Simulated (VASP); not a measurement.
CrO (relaxed from the zinc blende structure, space group F-43m): computed properties

Method: PBEsol GGA, VASP's PBE PAW potentials (set 64) (plane waves; VASP 6.6.1).

- space group = F-43m (216)
- cell = a = 4.3379 Å, b = 4.3379 Å, c = 4.3379 Å, α = 90.00°, β = 90.00°, γ = 90.00°
- volume per atom = 10.20 Å³/atom
- band gap (over mesh and band path) = none (metal, semimetal or under 0.01 eV)
- density = 5.53 g/cm³

```yaml
crystal:
  lattice:
    - [0.00000, 2.16895, 2.16895]
    - [2.16895, 0.00000, 2.16895]
    - [2.16895, 2.16895, 0.00000]
  atoms:
    - { symbol: Cr, position: [0.00000, 0.00000, 0.00000] }
    - { symbol: O, position: [0.25000, 0.25000, 0.25000] }
```

The structure was generated: CrO was put into the zinc blende type (F-43m), which need not be its known phase. It was relaxed first, which changed the volume by -23 %. Symmetry was kept, so distortions that lower it aren't found. The calculation is non-magnetic: no moments were set on Cr, though Cr²⁺ usually carries one. A magnetic state could have a larger cell and a different band gap.
